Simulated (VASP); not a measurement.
These are revTPSS meta-GGA, VASP's PBE PAW potentials (set 64) (plane waves; VASP 6.6.1) values and carry that method's errors.

Input for VASP

**INCAR**
```
LREAL = F
METAGGA = RTPSS
NSW = 60   # most ionic steps
PREC = Accurate
LCHARG = F
ISMEAR = 1   # Methfessel-Paxton
ISIF = 3
EDIFFG = -0.01
NELM = 100
LASPH = T   # aspherical one-centre terms
LMIXTAU = T
EDIFF = 1E-6   # SCF stop (eV)
LWAVE = F
SYSTEM = Yb
IBRION = 2   # conjugate gradients
ENCUT = 520
ALGO = Normal
LMAXMIX = 6
SIGMA = 0.1
```

File KPOINTS:
```
Automatic mesh
0
Gamma
11 11 11
0 0 0
```

File POSCAR:
```
Yb
1
    0.0000000000     2.6589750563     2.6589750563
    2.6589750563     0.0000000000     2.6589750563
    2.6589750563     2.6589750563    -0.0000000000
Yb
1
Direct
  1.0000000000   0.0000000000   0.0000000000
```

POTCAR, in this order: Yb_2 (PBE.64 set). Program: vasp_std.

**Question.** What will the output report for the number of irreducible k-points (NKPTS), largest plane-wave count, number of space-group operations, FFT grid (NGX, NGY, NGZ)?

**Answer.** 
| Item | Value |
|---|---|
| number of irreducible k-points (NKPTS) | 56 |
| largest plane-wave count | 1028 |
| number of space-group operations | 48 |
| FFT grid (NGX, NGY, NGZ) | 28 × 28 × 28 |

The crystal is elemental Yb in the fcc structure. It was relaxed first, which changed the volume by -9 %. The start is the result of an earlier pass. The 4f electrons are frozen in the core of the lanthanide potential, so the filled 4f levels are missing from the bands. Divalent Yb has a closed 4f shell, so no 4f moment is lost.
